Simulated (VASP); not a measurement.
# Ti3Ag (Pm-3m) in VASP: relaxation of cell and atoms with PBEsol

Aim: the relaxation of cell and atoms of Ti3Ag with PBEsol.

Program: VASP 6.6.1. These are calculated values, not measurements. Logs are shortened: lines on timing, memory, paths and dates and some standing lists are left out, and cuts for length are marked.

### 1 The cell of the first run

It takes space group Pm-3m (No. 221, cubic). Conventional cell: a = 4.470 Å, b = 4.470 Å, c = 4.470 Å, α = 90.00°, β = 90.00°, γ = 90.00°. Ag (site symmetry m-3m) has 6 Ti at 2.23 Å within 3.0 Å. Ti (site symmetry 4/mmm) has 2 Ag at 2.23 Å within 3.0 Å.

### 2 Relaxation of cell and atoms, PBEsol

INCAR

```
PREC = Accurate
ENCUT = 500
EDIFF = 1E-7
ISMEAR = -1
SIGMA = 0.1
LREAL = F
LASPH = T
NELM = 120
ALGO = Normal
ISIF = 3
LWAVE = F
LCHARG = F
GGA = PS
IBRION = 2
NSW = 80
EDIFFG = -0.02
GGA_COMPAT = F
NELMIN = 4
```

KPOINTS

```
Automatic mesh
0
Gamma
  5 5 5
```

POSCAR

```
Ti3Ag
1.0
    4.4700000000      0.0000000000      0.0000000000
    0.0000000000      4.4700000000      0.0000000000
    0.0000000000      0.0000000000      4.4700000000
Ag Ti
1 3
Direct
    0.0000000000      0.0000000000      0.0000000000
    0.5000000000      0.0000000000      0.0000000000
    0.0000000000      0.0000000000      0.5000000000
    0.0000000000      0.5000000000      0.0000000000
```

Potentials or basis: VASP PAW PBE potentials, release 64 (Ag, Ti_sv).

The run is started by

```bash
$ cat potpaw_PBE.64/Ag/POTCAR potpaw_PBE.64/Ti_sv/POTCAR > POTCAR
$ mpirun -np 1 vasp_std > vasp.out
```

OUTCAR:

```text
PREC = Accurate
   ENCUT = 500
   EDIFF = 1E-7
   ISMEAR = -1
   LREAL = F
   LASPH = T
   NELM = 120
   ISIF = 3
   GGA = PS
   IBRION = 2
   NSW = 80
   EDIFFG = -0.02
   NELMIN = 4

 ion  position               nearest neighbor table
   1  0.000  0.000  0.000-   2 2.23   3 2.23   4 2.23   3 2.23   4 2.23   2 2.23
   2  0.500  0.000  0.000-   1 2.23   1 2.23
   3  0.000  0.000  0.500-   1 2.23   1 2.23
   4  0.000  0.500  0.000-   1 2.23   1 2.23

  LATTYP: Found a simple cubic cell.
 ALAT       =     4.4700000000

  Lattice vectors:

 A1 = (   4.4700000000,   0.0000000000,   0.0000000000)
 A2 = (   0.0000000000,   4.4700000000,   0.0000000000)
 A3 = (   0.0000000000,   0.0000000000,   4.4700000000)

Analysis of symmetry for initial positions (statically):
=====================================================================
 Subroutine PRICEL returns:
 Original cell was already a primitive cell.

 Routine SETGRP: Setting up the symmetry group for a
 simple cubic supercell.

 Subroutine GETGRP returns: Found 48 space group operations
 (whereof 48 operations were pure point group operations)
 out of a pool of 48 trial point group operations.

The static configuration has the point symmetry O_h .

Analysis of symmetry for dynamics (positions and initial velocities):
=====================================================================
 Subroutine PRICEL returns:
 Original cell was already a primitive cell.

 Routine SETGRP: Setting up the symmetry group for a
 simple cubic supercell.

 Subroutine GETGRP returns: Found 48 space group operations
 (whereof 48 operations were pure point group operations)
 out of a pool of 48 trial point group operations.

The dynamic configuration has the point symmetry O_h .

 Subroutine INISYM returns: Found 48 space group operations
 (whereof 48 operations are pure point group operations),
 and found     1 'primitive' translations

----------------------------------------------------------------------------------------

                                     Primitive cell

  volume of cell :      89.3146

  direct lattice vectors                    reciprocal lattice vectors
     4.470000000  0.000000000  0.000000000     0.223713647  0.000000000  0.000000000
     0.000000000  4.470000000  0.000000000     0.000000000  0.223713647  0.000000000
     0.000000000  0.000000000  4.470000000     0.000000000  0.000000000  0.223713647

  length of vectors
     4.470000000  4.470000000  4.470000000     0.223713647  0.223713647  0.223713647

  position of ions in fractional coordinates (direct lattice)
     0.000000000  0.000000000  0.000000000
     0.500000000  0.000000000  0.000000000
     0.000000000  0.000000000  0.500000000
     0.000000000  0.500000000  0.000000000

  ion indices of the primitive-cell ions
   primitive index   ion index
                 1           1
                 2           2
                 3           3
                 4           4

----------------------------------------------------------------------------------------

 KPOINTS: Automatic mesh

Automatic generation of k-mesh.
 Grid dimensions read from file:
 generate k-points for:    5    5    5

 Generating k-lattice:

  Cartesian coordinates                     Fractional coordinates (reciprocal lattice)
     0.044742729  0.000000000  0.000000000     0.200000000  0.000000000  0.000000000
     0.000000000  0.044742729  0.000000000     0.000000000  0.200000000  0.000000000
     0.000000000  0.000000000  0.044742729     0.000000000  0.000000000  0.200000000

  Length of vectors
     0.044742729  0.044742729  0.044742729

  Shift w.r.t. Gamma in fractional coordinates (k-lattice)
     0.000000000  0.000000000  0.000000000

 Subroutine IBZKPT returns following result:
 ===========================================

 Found     10 irreducible k-points:

 Following reciprocal coordinates:
            Coordinates               Weight
  0.000000  0.000000  0.000000      1.000000
  0.200000  0.000000  0.000000      6.000000
  0.400000  0.000000  0.000000      6.000000
  0.200000  0.200000  0.000000     12.000000
  0.400000  0.200000  0.000000     24.000000
  0.400000  0.400000  0.000000     12.000000
  0.200000  0.200000  0.200000      8.000000
  0.400000  0.200000  0.200000     24.000000
  0.400000  0.400000  0.200000     24.000000
  0.400000  0.400000  0.400000      8.000000
   k-points           NKPTS =     10   k-points in BZ     NKDIM =     10   number of bands    NBANDS=     28
   number of dos      NEDOS =    301   number of ions     NIONS =      4
   total plane-waves  NPLWV =  46656
   dimension x,y,z NGX =    36 NGY =   36 NGZ =   36
   dimension x,y,z NGXF=    72 NGYF=   72 NGZF=   72
   ions per type =               1   3
   NGX,Y,Z   is equivalent  to a cutoff of  13.39, 13.39, 13.39 a.u.
   NGXF,Y,Z  is equivalent  to a cutoff of  26.78, 26.78, 26.78 a.u.
 SYSTEM =  unknown system
   PREC   = accura    normal or accurate (medium, high low for compatibility)
   ISTART =      0    job   : 0-new  1-cont  2-samecut
   ICHARG =      2    charge: 1-file 2-atom 10-const
   ISPIN  =      1    spin polarized calculation?
   LNONCOLLINEAR =      F non collinear calculations
   LSORBIT =      F    spin-orbit coupling
   LASPH  =      T    aspherical Exc in radial PAW
   ENCUT  =  500.0 eV  36.75 Ry    6.06 a.u.   8.15  8.15  8.15*2*pi/ulx,y,z
   NELM   =    120;   NELMIN=  4; NELMDL= -5     # of ELM steps
   EDIFF  = 0.1E-06   stopping-criterion for ELM
   LREAL  =      F    real-space projection
   EDIFFG = -.2E-01   stopping-criterion for IOM
   NSW    =     80    number of steps for IOM
   IBRION =      2    ionic relax: 0-MD 1-quasi-New 2-CG
   NFREE  =      1    steps in history (QN), initial steepest desc. (CG)
   ISIF   =      3    stress and relaxation
   ISYM   =      2    0-nonsym 1-usesym 2-fastsym
   POTIM  = 0.5000    time-step for ionic-motion
   TEBEG  =    0.0;   TEEND  =   0.0 temperature during run
   PSTRESS=    0.0 pullay stress
   NELECT =      47.0000    total number of electrons
   NUPDOWN=      -1.0000    fix difference up-down
   EMIN   =  10.00;   EMAX   =-10.00  energy-range for DOS
   EFERMI =   0.00;   METHOD = LEGACY
   ISMEAR =    -1;   SIGMA  =   0.10  broadening in eV -4-tet -1-fermi 0-gaus
   EFERMI_NEDOS =   21; number of points for ismear=-14 and -15
   IALGO  =     38    algorithm
   IMIX   =      4    mixing-type and parameters
     AMIX     =   0.40;   BMIX     =  1.00
     AMIX_MAG =   1.60;   BMIX_MAG =  1.00
  volume/ion in A,a.u.               =      22.33       150.68
  Fermi-wavevector in a.u.,A,eV,Ry     =   1.321701  2.497653 23.767934  1.746894
  Thomas-Fermi vector in A             =   2.451436
   LORBIT       =      0    0 simple, 1 ext, 2 COOP (PROOUT), +10 PAW based schemes
   GGA     = PS    functional components
   LHFCALC =     F    Hartree Fock is set to
   AEXX    =    0.0000 exact exchange contribution
   IVDW    =     0    specifies the selected vdW correction
   LEPSILON=     F    determine dielectric tensor
   LRPA    =     F    only Hartree local field effects (RPA)
 conjugate gradient relaxation of ions
 non-spin polarized calculation
  energy-cutoff  :      500.00
  volume of cell :       89.31
 maximum number of plane-waves:      2301
 NGX is ok and might be reduce to    36
   NGX = 17   NGY = 17   NGZ = 17

--------------------------------------- Ionic step        1  -------------------------------------------

 number of electron      46.9999977 magnetization

 Free energy of the ion-electron system (eV)
  ---------------------------------------------------
  ext. energy  EPLUGINS =         0.00000000
  ---------------------------------------------------
  free energy    TOTEN  =       -18.98781936 eV

  energy without entropy =      -18.72159781  energy(sigma->0) =      -18.85470859

 E-fermi :   5.8988     XC(G=0): -10.1649

 val. band max:        5.8917530530   @ k =   0.4000   0.2000   0.2000
 cond. band min:       5.9372294508   @ k =   0.2000   0.2000   0.0000
 fundamental gap:      0.0454763977
 Fermi energy:         5.8987879841

 k-point     1 :       0.0000    0.0000    0.0000
  band No.  band energies     occupation
      1     -51.1266      2.00000
      2     -51.0846      2.00000
      3     -51.0846      2.00000
      4     -27.6800      2.00000
      5     -27.6800      2.00000
      6     -27.6800      2.00000
[... 20 lines left out ...]
     27       7.3711      0.00000
     28       7.3711      0.00000

 k-point     2 :       0.2000    0.0000    0.0000
  band No.  band energies     occupation
      1     -51.1221      2.00000
      2     -51.0854      2.00000
      3     -51.0845      2.00000
      4     -27.7032      2.00000
      5     -27.6737      2.00000
      6     -27.6737      2.00000
[... 349 lines left out ...]
  FORCE on cell =-STRESS in cart. coord.  units (eV):
  Direction    XX          YY          ZZ          XY          YZ          ZX
  --------------------------------------------------------------------------------------
  -------------------------------------------------------------------------------------
  Total       -0.2825619     -0.2825619     -0.2825619      0.0000000      0.0000000     -0.0000000
  in kB       -3.8374697     -3.8374697     -3.8374697      0.0000000      0.0000000     -0.0000000
  external PRESSURE =      -3.8374697 kB  Pullay stress =       0.0000000 kB

 VOLUME and BASIS-vectors are now :
 -----------------------------------------------------------------------------
  energy-cutoff  :      500.00
  volume of cell :      117.97
      direct lattice vectors                 reciprocal lattice vectors
     4.904481003  0.000000000 -0.000000000     0.203895172  0.000000000 -0.000000000
    -0.000000000  4.904481003  0.000000000    -0.000000000  0.203895172 -0.000000000
     0.000000000  0.000000000  4.904481003     0.000000000 -0.000000000  0.203895172

 POSITION                                       TOTAL-FORCE (eV/Angst)
 -----------------------------------------------------------------------------------
      0.00000      0.00000      0.00000        -0.000000     -0.000000      0.000000
      2.45224      0.00000     -0.00000        -0.000000     -0.000000      0.000000
      0.00000      0.00000      2.45224         0.000000      0.000000      0.000000
     -0.00000      2.45224      0.00000        -0.000000     -0.000000      0.000000
 -----------------------------------------------------------------------------------
    total drift:                                0.000000      0.000000     -0.000000

  FREE ENERGIE OF THE ION-ELECTRON SYSTEM (eV)
  ---------------------------------------------------
  free  energy   TOTEN  =       -20.9405417829 eV

  energy  without entropy=      -20.5831371002  energy(sigma->0) =      -20.76183944

--------------------------------------- Ionic step        4  -------------------------------------------

 number of electron      47.0000029 magnetization

 Free energy of the ion-electron system (eV)
  ---------------------------------------------------
  ext. energy  EPLUGINS =         0.00000000
  ---------------------------------------------------
  free energy    TOTEN  =       -20.94144130 eV

  energy without entropy =      -20.58644660  energy(sigma->0) =      -20.76394395

 E-fermi :   3.7163     XC(G=0):  -9.0055

 val. band max:        3.6925598319   @ k =   0.2000   0.0000   0.0000
 cond. band min:       3.7286019179   @ k =   0.4000   0.2000   0.2000
 fundamental gap:      0.0360420859
 Fermi energy:         3.7162912422

 k-point     1 :       0.0000    0.0000    0.0000
  band No.  band energies     occupation
      1     -53.6683      2.00000
      2     -53.6564      2.00000
      3     -53.6564      2.00000
      4     -30.0496      2.00000
      5     -30.0496      2.00000
      6     -30.0496      2.00000
[... 20 lines left out ...]
     27       4.6781      0.00013
     28       4.6917      0.00012

 k-point     2 :       0.2000    0.0000    0.0000
  band No.  band energies     occupation
      1     -53.6673      2.00000
      2     -53.6567      2.00000
      3     -53.6560      2.00000
      4     -30.0458      2.00000
      5     -30.0457      2.00000
      6     -30.0457      2.00000
[... 273 lines left out ...]
  FORCE on cell =-STRESS in cart. coord.  units (eV):
  Direction    XX          YY          ZZ          XY          YZ          ZX
  --------------------------------------------------------------------------------------
  -------------------------------------------------------------------------------------
  Total       -0.0555703     -0.0555703     -0.0555703      0.0000000      0.0000000     -0.0000000
  in kB       -0.7587256     -0.7587256     -0.7587256      0.0000000      0.0000000     -0.0000000
  external PRESSURE =      -0.7587256 kB  Pullay stress =       0.0000000 kB

 VOLUME and BASIS-vectors are now :
 -----------------------------------------------------------------------------
  energy-cutoff  :      500.00
  volume of cell :      117.35
      direct lattice vectors                 reciprocal lattice vectors
     4.895791379  0.000000000 -0.000000000     0.204257070  0.000000000 -0.000000000
    -0.000000000  4.895791379  0.000000000    -0.000000000  0.204257070 -0.000000000
     0.000000000  0.000000000  4.895791379     0.000000000 -0.000000000  0.204257070

 POSITION                                       TOTAL-FORCE (eV/Angst)
 -----------------------------------------------------------------------------------
      0.00000      0.00000      0.00000        -0.000000     -0.000000      0.000000
      2.44790      0.00000     -0.00000        -0.000000     -0.000000      0.000000
      0.00000      0.00000      2.44790         0.000000      0.000000      0.000000
     -0.00000      2.44790      0.00000        -0.000000     -0.000000      0.000000
 -----------------------------------------------------------------------------------
    total drift:                                0.000000      0.000000     -0.000000

  FREE ENERGIE OF THE ION-ELECTRON SYSTEM (eV)
  ---------------------------------------------------
  free  energy   TOTEN  =       -20.9414413011 eV

  energy  without entropy=      -20.5864466002  energy(sigma->0) =      -20.76394395

 reached required accuracy - stopping structural energy minimisation
```

It took 1.7 min on 1 thread of Intel Xeon 8481C, shared host; peak memory 0.22 GiB.

What came out:

* Free energy: -20.9414 eV
* Relaxed volume: 29.34 Å³/atom
* Relaxed cell: a = 4.896 Å, b = 4.896 Å, c = 4.896 Å, α = 90.00°, β = 90.00°, γ = 90.00°
* Space group after relaxing (to 0.1 Å): Pm-3m (No. 221)
* Energy gained by relaxing: 488.4 meV/atom
* Ionic steps: 4
* Pressure after relaxing: -0.1 GPa
* Band gap on the k mesh: zero (an odd number of electrons rules out a gap without spin polarisation)

Step by step:
| step | energy change (eV) | largest force (eV/Å) | pressure (GPa) | volume (Å³) |
| --- | --- | --- | --- | --- |
| 1 | 0.0000 | 0.0000 | 28.30 | 89.31 |
| 2 | -0.8481 | 0.0000 | -8.38 | 150.62 |
| 3 | -1.9527 | 0.0000 | -0.38 | 117.97 |
| 4 | -1.9536 | 0.0000 | -0.08 | 117.35 |

Final structure:
```cif
data_structure
_symmetry_space_group_name_H-M 'P 1'
_symmetry_Int_Tables_number 1
_cell_length_a 4.8958
_cell_length_b 4.8958
_cell_length_c 4.8958
_cell_angle_alpha 90.000
_cell_angle_beta 90.000
_cell_angle_gamma 90.000
_cell_volume 117.35
loop_
_atom_site_label
_atom_site_type_symbol
_atom_site_fract_x
_atom_site_fract_y
_atom_site_fract_z
_atom_site_occupancy
Ag1 Ag 0.00000 0.00000 0.00000 1
Ti1 Ti 0.50000 0.00000 0.00000 1
Ti2 Ti 0.00000 0.00000 0.50000 1
Ti3 Ti 0.00000 0.50000 0.00000 1
```

Levels at points of the mesh, in eV from the Fermi level:
```csv
k point,band 20,band 21,band 22,band 23,band 24,band 25,band 26,band 27,band 28
"(0.00, 0.00, 0.00)",-0.63,-0.63,0.20,0.20,0.20,0.96,0.96,0.96,0.98
```

Caveat: the volume moved by over 15 % at a fixed basis, so the end points are rough; the highest band is partly filled, so the run has too few bands; the PAW data sets were made with another functional, which shifts forces and pressure a little.

The gap in the log of VASP goes by the Fermi energy; the results here count the filled bands.